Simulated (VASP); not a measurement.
All values below come from PBE GGA, VASP's PBE PAW potentials (set 64) (plane waves; VASP 6.6.1).

The input files of a VASP run:

**INCAR**
```
# general
SYSTEM     = SnSi215
PREC       = Normal
ENCUT      = 400
LREAL      = Auto
LASPH      = T
ISYM       = 0
NELECT     = 863.0

# electronic loop
EDIFF      = 1E-6
NELM       = 100
NELMIN     = 4
ALGO       = Fast
LMAXMIX    = 4

# smearing
ISMEAR     = 0
SIGMA      = 0.05

# functional
GGA        = PE

# spin
ISPIN      = 2
MAGMOM     = 216*0.0046
NUPDOWN    = 1

# output
LWAVE      = F
LCHARG     = F
LORBIT     = 11

# other
LHYPERFINE = T
```

**POSCAR**
```
SnSi215
1
   16.4056120506     0.0000000000     0.0000000000
    0.0000000000    16.4056120506     0.0000000000
    0.0000000000     0.0000000000    16.4056120506
Si Sn
215 1
Direct
  0.6667133436   0.0000046673   0.0000031054
  0.7500052345   0.0833574356   0.0833595617
  0.8333393326   0.1666716387   0.0000262421
  0.9166688070   0.2499667460   0.0833589605
  0.8333405865   0.0000213485   0.1666676567
  0.9166786836   0.0833420906   0.2499646160
  0.3332130646   0.9996395920   0.9996909122
  0.4168067700   0.0824863250   0.0825032435
  0.4999965701   0.1666467675   0.9998889921
  0.5833776383   0.2499218436   0.0832430993
  0.6666869920   0.3333308598   0.9999363069
  0.7508360591   0.4165151009   0.0824878103
  0.8336532301   0.5000494100   0.9996221909
  0.9166878889   0.5833329383   0.0833597244
  0.4999989477   0.9999078781   0.1666737448
  0.5833448219   0.0832934393   0.2499662542
  0.6666388922   0.1666823709   0.1666984736
  0.7501708396   0.2499025660   0.2499462157
  0.8334142570   0.3333112534   0.1666060015
  0.9166453529   0.4166537487   0.2499757514
  0.6666698114   0.9999502847   0.3333324343
  0.7507901355   0.0825215968   0.4165294238
  0.8334291440   0.1665794568   0.3333315459
  0.9166505904   0.2499858321   0.4166499718
  0.8336067071   0.9996145376   0.5000406175
  0.9166429874   0.0833248162   0.5833409538
  0.0000020114   0.0000038168   0.0000040455
  0.0833738228   0.0833768008   0.0833734415
  0.1666333386   0.1666331646   0.9999288578
  0.2499599897   0.2499649309   0.0831245356
  0.3332797317   0.3332816781   0.9998549231
  0.4166685542   0.4166632784   0.0829675223
  0.5000964966   0.5000888054   0.9998215657
  0.5833680420   0.5833685131   0.0831541960
  0.6666538587   0.6666656651   0.9999205754
  0.7499593826   0.7499580836   0.0833021956
  0.8333457950   0.8333534805   0.9999858414
  0.9166691849   0.9166675345   0.0833459181
  0.1666388772   0.9999274241   0.1666378224
  0.2499632883   0.0831202836   0.2499600099
  0.3333364470   0.1652597779   0.1652766488
  0.4165544520   0.2480620402   0.2480219431
  0.4998692404   0.3333368447   0.1662828399
  0.5854567567   0.4166116550   0.2477966519
  0.6681330706   0.5000093667   0.1651206551
  0.7501698440   0.5832814331   0.2499314896
  0.8333827098   0.6666749167   0.1666678565
  0.9167173923   0.7500036035   0.2500037170
  0.3332784086   0.9998588093   0.3332785196
  0.4166553785   0.0829836824   0.4166527546
  0.4998264140   0.1663572805   0.3333703925
  0.5853713564   0.2478931080   0.4166653128
  0.6669724405   0.3333429505   0.3333897360
  0.7503556622   0.4166279476   0.4166368260
  0.8334578394   0.5000379815   0.3332952433
  0.9166664345   0.5833705604   0.4166753676
  0.5000527188   0.9998631296   0.5000536972
  0.5833666260   0.0831422404   0.5833707084
  0.6680475498   0.1651822630   0.5000110006
  0.7501476020   0.2499428431   0.5832822854
  0.8334568144   0.3332930758   0.5000397524
  0.9166632634   0.4166756448   0.5833738662
  0.6666588330   0.9999138287   0.6666631082
  0.7499566957   0.0833065167   0.7499559388
  0.8333760933   0.1666710529   0.6666745656
  0.9167121036   0.2500065974   0.7499987838
  0.8333462145   0.9999841363   0.8333471074
  0.9166700352   0.0833470616   0.9166687000
  0.9996313135   0.3331970224   0.9996250400
  0.0824254277   0.4168464744   0.0824413218
  0.1666974925   0.5000070324   0.9999238418
  0.2499965043   0.5833845805   0.0832816706
  0.3333378335   0.6667047363   0.9999342424
  0.4165219136   0.7507802616   0.0825501691
  0.5000497315   0.8336004944   0.9996413940
  0.5833335323   0.9166492685   0.0833304010
  0.9999242008   0.1666301425   0.1666303365
  0.0831163048   0.2499651748   0.2499538322
  0.1652047489   0.3333407495   0.1652067550
  0.2479233313   0.4166687780   0.2479440147
  0.3334295508   0.4998897070   0.1663409867
  0.4168035396   0.5852780099   0.2479634960
  0.5000212786   0.6680331527   0.1651970932
  0.5832868144   0.7501522176   0.2499401284
  0.6666672273   0.8333794042   0.1666736614
  0.7499794185   0.9167279159   0.2500067551
  0.9996771494   0.9996320204   0.3332120551
  0.0824873392   0.0824831011   0.4168127689
  0.1652529806   0.1652561161   0.3333322509
  0.2479651713   0.2480397020   0.4165813240
  0.3268667997   0.3270524925   0.3269200926
  0.5066850228   0.5064287386   0.3265965873
  0.5854289205   0.5853456910   0.4164692625
  0.6681131623   0.6681092851   0.3331981837
  0.7508149932   0.7508141046   0.4168733626
  0.8337112409   0.8337349742   0.3333497779
  0.9167059504   0.9166618073   0.4166884953
  0.1666842319   0.9999147757   0.5000001522
  0.2499815249   0.0833001391   0.5833510489
  0.3333843187   0.1663686475   0.4998253209
  0.4166992897   0.2479466117   0.5852982669
  0.5065212624   0.3267230955   0.5064293057
  0.5853642170   0.4165182270   0.5853489434
  0.6669375219   0.4998558931   0.4998830426
  0.7500422234   0.5833548114   0.5833643222
  0.8333839783   0.6666609559   0.5000306053
  0.9166302257   0.7499538542   0.5833476331
  0.3333348819   0.9999505485   0.6666757417
  0.4165298998   0.0825535783   0.7507618631
  0.5000080773   0.1652133461   0.6680033588
  0.5832796950   0.2499441185   0.7501357945
  0.6680715421   0.3331915018   0.6680719421
  0.7507783981   0.4168605473   0.7507752819
  0.8333865690   0.5000188892   0.6666729800
  0.9166347159   0.5833524020   0.7499541285
  0.5000439290   0.9996313104   0.8335758501
  0.5833409783   0.0833172745   0.9166311231
  0.6666674281   0.1666752836   0.8333685266
  0.7499906686   0.2500067913   0.9167121043
  0.8336789798   0.3333269088   0.8336830266
  0.9166669390   0.4166836475   0.9166533929
  0.0000135408   0.6667074445   0.0000100444
  0.0833725006   0.7500018969   0.0833727316
  0.1666706191   0.8333550866   0.0000297538
  0.2499800417   0.9166085582   0.0834146938
  0.9999469863   0.5000157666   0.1667204990
  0.0833119747   0.5833819460   0.2500317352
  0.1667223638   0.6666023232   0.1667329415
  0.2500982546   0.7498291686   0.2501166599
  0.3332933076   0.8333044776   0.1666912078
  0.4166351805   0.9166217109   0.2499771198
  0.9998599272   0.3332918022   0.3332868213
  0.0829725412   0.4166802761   0.4166767149
  0.1663884370   0.4999072979   0.3334862154
  0.2480857724   0.5852298294   0.4168690753
  0.3335453197   0.6667166154   0.3335407906
  0.4166628875   0.7502967820   0.4166600111
  0.5000244126   0.8334368136   0.3333038393
  0.5833580273   0.9166517452   0.4166665616
  0.9998968770   0.1666581771   0.5000010691
  0.0832483569   0.2499386848   0.5833904027
  0.1662953116   0.3333685229   0.4999038105
  0.2478859534   0.4166501523   0.5854240187
  0.3267861255   0.5064258275   0.5067205402
  0.4165524367   0.5853966818   0.5854692261
  0.4998860580   0.6668358784   0.4998488228
  0.5833413921   0.7499943880   0.5833258692
  0.6666526590   0.8333813640   0.5000335404
  0.7499462392   0.9166233645   0.5833572238
  0.0000014640   0.0000065074   0.6667142284
  0.0833628084   0.0833588618   0.7500028214
  0.1667040078   0.1666836520   0.6666321788
  0.2499912352   0.2499018445   0.7501421736
  0.3334286754   0.3333405136   0.6669512448
  0.4166484814   0.4166301827   0.7503493004
  0.4999350309   0.4998615674   0.6669626645
  0.5833902829   0.5833571015   0.7500568993
  0.6665998017   0.6666120487   0.6665830742
  0.7499784498   0.7499771718   0.7499737028
  0.8333136522   0.8333286883   0.6666467832
  0.9166481803   0.9166445620   0.7499960818
  0.1666668228   0.0000211822   0.8333423408
  0.2499666146   0.0833423536   0.9166764303
  0.3333364077   0.1665779656   0.8334244342
  0.4166485716   0.2499823948   0.9166462112
  0.5000424735   0.3332892846   0.8334550018
  0.5833729177   0.4166698444   0.9166598819
  0.6666933621   0.5000153883   0.8334057847
  0.7499691587   0.5833552060   0.9166419175
  0.8333156436   0.6666498040   0.8333158350
  0.9166479198   0.7499947649   0.9166462833
  0.0000271073   0.8333552123   0.1666703008
  0.0834084269   0.9166161157   0.2499765018
  0.9999416625   0.6667048981   0.3333409222
  0.0825909985   0.7507475508   0.4165302646
  0.1666780990   0.8333112200   0.3332990837
  0.2499782293   0.9166208160   0.4166391280
  0.9998250282   0.5000961727   0.5001025887
  0.0831678402   0.5833703804   0.5833734086
  0.1652424422   0.6679951622   0.5000181377
  0.2499473487   0.7501548022   0.5832912104
  0.3333025378   0.8334362974   0.5000246473
  0.4166694182   0.9166537543   0.5833578948
  0.9999292795   0.3333344802   0.6666961446
  0.0825074731   0.4165188047   0.7508153441
  0.1651510369   0.5000159616   0.6680984228
  0.2499347704   0.5832846846   0.7501704153
  0.3332111237   0.6681179250   0.6681238348
  0.4168715102   0.7508220610   0.7508198330
  0.5000373856   0.8333748931   0.6666404445
  0.5833536882   0.9166155473   0.7499402325
  0.0000269185   0.1666714470   0.8333422658
  0.0833718902   0.2499713891   0.9166566778
  0.1666167195   0.3333127075   0.8333933282
  0.2499755648   0.4166503581   0.9166380607
  0.3332973985   0.5000338554   0.8334540100
  0.4166731879   0.5833657881   0.9166610890
  0.5000335820   0.6666635052   0.8333904587
  0.5833486453   0.7499526335   0.9166259637
  0.6666442059   0.8333266472   0.8333149394
  0.7499972028   0.9166450996   0.9166468842
  0.9996670145   0.8335822605   0.5000429623
  0.0833370327   0.9166573196   0.5833291201
  0.9999273896   0.6666597076   0.6666486091
  0.0833019346   0.7499586491   0.7499600642
  0.1666737393   0.8333783278   0.6666657200
  0.2500050784   0.9167258819   0.7499802250
  0.9996284278   0.5000419473   0.8336225782
  0.0833482994   0.5833304590   0.9166727332
  0.1666611198   0.6666826513   0.8333790744
  0.2500018087   0.7500014728   0.9167180268
  0.3333515852   0.8337428049   0.8337244421
  0.4166872699   0.9166919725   0.9166941205
  0.9999845830   0.8333536972   0.8333474758
  0.0833464771   0.9166672752   0.9166677103
  0.4168002035   0.4167932643   0.4166997016
```

**KPOINTS**
```
Automatic mesh
0
Gamma
1 1 1
0 0 0
```

POTCAR, in this order: Si Sn (PBE.64 set). Program: vasp_gam. Read from the step before: WAVECAR.

The run wrote:

OSZICAR:
```
       N       E                     dE             d eps       ncg     rms          rms(c)
DAV:   1    -0.117208906975E+04   -0.11721E+04   -0.11630E-04  2832   0.211E-02    0.957E-03
RMM:   2    -0.117208904823E+04    0.21525E-04   -0.59000E-05  2347   0.597E-03    0.299E-03
RMM:   3    -0.117208904943E+04   -0.12049E-05   -0.39500E-05  2308   0.355E-03    0.259E-03
RMM:   4    -0.117208904910E+04    0.33651E-06   -0.23826E-06  1804   0.160E-03
   1 F= -.11720890E+04 E0= -.11720698E+04  d E =-.385642E-01  mag=     1.0000
```

File OUTCAR:
```
------------------------ aborting loop because EDIFF is reached ----------------------------------------
  FORCE on cell =-STRESS in cart. coord.  units (eV):
  Direction    XX          YY          ZZ          XY          YZ          ZX
  --------------------------------------------------------------------------------------
  Total       -0.7150685     -0.7281947     -0.7195349     -0.0537270     -0.0657938     -0.0533472
  in kB       -0.2594663     -0.2642292     -0.2610869     -0.0194951     -0.0238736     -0.0193573
  external PRESSURE =      -0.2615941 kB  Pullay stress =       0.0000000 kB
  volume of cell :     4415.47
      direct lattice vectors                 reciprocal lattice vectors
    16.405612051  0.000000000  0.000000000     0.060954751  0.000000000  0.000000000
     0.000000000 16.405612051  0.000000000     0.000000000  0.060954751  0.000000000
     0.000000000  0.000000000 16.405612051     0.000000000  0.000000000  0.060954751
 POSITION                                       TOTAL-FORCE (eV/Angst)
 -----------------------------------------------------------------------------------
     10.93784      0.00008      0.00005         0.002828      0.003555      0.003836
     12.30429      1.36753      1.36756         0.002848     -0.004245     -0.004395
     13.67144      2.73435      0.00043        -0.004982     -0.002081      0.001851
     15.03851      4.10086      1.36755        -0.003451     -0.007814     -0.009341
     13.67146      0.00035      2.73428        -0.005270      0.002700     -0.002063
     15.03867      1.36728      4.10082        -0.002131     -0.009466     -0.006673
      5.46656     16.39970     16.40054        -0.009459     -0.000741      0.001987
      6.83797      1.35324      1.35352         0.001939     -0.008768     -0.007909
      8.20275      2.73394     16.40379         0.001559      0.000983     -0.000931
      9.57067      4.10012      1.36565        -0.002660      0.005325      0.005591
     10.93741      5.46850     16.40457         0.000766      0.000446     -0.001164
     12.31793      6.83319      1.35326         0.004317     -0.001305     -0.007868
     13.67659      8.20362     16.39941        -0.002743      0.008326      0.002285
     15.03883      9.56993      1.36757        -0.000065      0.008327     -0.010445
      8.20279     16.40410      2.73438         0.000792     -0.003374      0.001284
      9.57013      1.36648      4.10085        -0.002003      0.002418      0.003569
     10.93662      2.73453      2.73479         0.005508     -0.001015     -0.002530
     12.30701      4.09980      4.10052        -0.002756     -0.000346     -0.000855
     13.67267      5.46818      2.73327         0.007961      0.000000     -0.004143
     15.03813      6.83546      4.10101        -0.000544     -0.001637     -0.002194
     10.93713     16.40480      5.46852         0.000378     -0.001030      0.000505
     12.31717      1.35382      6.83342         0.004258     -0.007000     -0.000958
     13.67292      2.73284      5.46851         0.008023     -0.004746     -0.000966
     15.03821      4.10117      6.83540        -0.001187     -0.004189     -0.000341
     13.67583     16.39929      8.20347         0.000252      0.000907      0.007658
     15.03809      1.36699      9.57007         0.001564     -0.009480      0.006424
      0.00003      0.00006      0.00007         0.002917      0.002906      0.002262
      1.36780      1.36785      1.36779        -0.005788     -0.007451     -0.005891
      2.73372      2.73372     16.40444        -0.003561     -0.003851     -0.000519
      4.10075      4.10083      1.36371        -0.005267     -0.006398     -0.004057
      5.46766      5.46769     16.40323         0.000521      0.002281      0.001358
      6.83570      6.83562      1.36113         0.004173      0.003207     -0.002210
      8.20439      8.20426     16.40268        -0.001048      0.000011     -0.005226
      9.57051      9.57052      1.36420         0.009356      0.005260     -0.007709
     10.93686     10.93706     16.40431         0.007125      0.005713     -0.003585
     12.30354     12.30352      1.36662         0.003252      0.004762     -0.003114
     13.67155     13.67167     16.40538        -0.002537     -0.004973      0.002123
     15.03852     15.03849      1.36734         0.000555      0.001753     -0.001378
      2.73381     16.40442      2.73380        -0.004730     -0.002111     -0.004991
      4.10080      1.36364      4.10075        -0.006426     -0.003414     -0.004370
      5.46859      2.71119      2.71146        -0.000894     -0.004505     -0.009176
      6.83383      4.06961      4.06895        -0.002295     -0.006510     -0.004939
      8.20066      5.46859      2.72797         0.000461      0.007408      0.010881
      9.60478      6.83477      4.06526         0.005663     -0.007079     -0.002972
     10.96113      8.20296      2.70891         0.003379     -0.001117      0.007128
     12.30700      9.56909      4.10028         0.001587      0.003209     -0.005164
     13.67215     10.93721      2.73429         0.002498      0.009792     -0.007843
     15.03931     12.30427      4.10146         0.001369      0.010536     -0.007568
      5.46764     16.40330      5.46764         0.001198     -0.001106      0.001498
      6.83549      1.36140      6.83544        -0.000459      0.003955     -0.000384
      8.19996      2.72919      5.46915         0.002028      0.009653      0.004049
      9.60338      4.06684      6.83565         0.003659     -0.004854     -0.003874
     10.94209      5.46870      5.46946        -0.011911      0.006063     -0.000851
     12.31004      6.83504      6.83518        -0.006878     -0.001592     -0.002344
     13.67339      8.20343      5.46791         0.000199     -0.000728      0.000409
     15.03847      9.57055      6.83581        -0.002824      0.003804     -0.002357
      8.20367     16.40337      8.20369         0.004381     -0.014190      0.003768
      9.57049      1.36400      9.57055         0.005924     -0.006079      0.003793
     10.95973      2.70992      8.20299         0.007366      0.003028     -0.001186
     12.30663      4.10047      9.56910         0.003643     -0.007757      0.001178
     13.67337      5.46788      8.20346         0.000285      0.000485     -0.000428
     15.03842      6.83582      9.57061        -0.003173     -0.002646      0.002475
     10.93695     16.40420     10.93702         0.006379     -0.002076      0.005884
     12.30350      1.36669     12.30349         0.003734     -0.004079      0.004218
     13.67204      2.73434     10.93720         0.001051     -0.006996      0.008560
     15.03922      4.10151     12.30419         0.002333     -0.009523      0.008324
     13.67155     16.40535     13.67157        -0.003031      0.003139     -0.003532
     15.03853      1.36736     15.03851         0.000090     -0.001052      0.000587
     16.39956      5.46630     16.39946         0.001329     -0.005733      0.000921
      1.35224      6.83862      1.35250        -0.006788     -0.002561     -0.006650
      2.73477      8.20292     16.40436        -0.000724      0.001733     -0.002307
      4.10135      9.57078      1.36629         0.002060     -0.005100      0.003848
      5.46861     10.93770     16.40453         0.000745     -0.000872     -0.001261
      6.83330     12.31701      1.35429         0.001055      0.005962     -0.008051
      8.20362     13.67573     16.39973         0.005764     -0.001096      0.001192
      9.56994     15.03819      1.36709         0.008402      0.003710     -0.009070
     16.40437      2.73367      2.73367         0.000566     -0.003885     -0.003688
      1.36357      4.10083      4.10065        -0.004234     -0.005653     -0.004686
      2.71029      5.46866      2.71032        -0.005783      0.003447     -0.005462
      4.06733      6.83571      4.06767        -0.001162     -0.006713     -0.002720
      5.47012      8.20100      2.72893         0.001735     -0.001231      0.010520
      6.83792      9.60184      4.06799        -0.005509      0.001948     -0.010038
      8.20316     10.95949      2.71016        -0.002884      0.002455      0.005098
      9.56918     12.30671      4.10042         0.001073      0.002944     -0.006056
     10.93708     13.67210      2.73438         0.010551      0.001217     -0.008333
     12.30387     15.03948      4.10151         0.010319      0.002224     -0.008378
     16.40032     16.39958      5.46655         0.001911     -0.000282     -0.010134
      1.35326      1.35319      6.83807        -0.007702     -0.007868      0.001449
      2.71108      2.71113      5.46852        -0.008200     -0.006483     -0.001600
      4.06802      4.06924      6.83427        -0.000149     -0.004358     -0.002100
      5.36245      5.36550      5.36332         0.001300     -0.010217     -0.001885
      8.31248      8.30827      5.35802        -0.009403      0.002186      0.014337
      9.60432      9.60295      6.83243         0.000360     -0.001239      0.005226
     10.96081     10.96074      5.46632         0.007410      0.005876      0.003194
     12.31758     12.31756      6.83906         0.004033      0.005396     -0.009498
     13.67754     13.67793      5.46881        -0.000006     -0.003080     -0.006854
...
```
(Selected blocks of OUTCAR.)

The cell is charged, with a uniform compensating background.  The supercell is sampled at Γ alone, which is coarse: total energies, pressure and levels can be off, energies of defects by several tenths of an eV.

The cell is a supercell with a defect, built from Si (diamond): Sn_Si, charge +1.
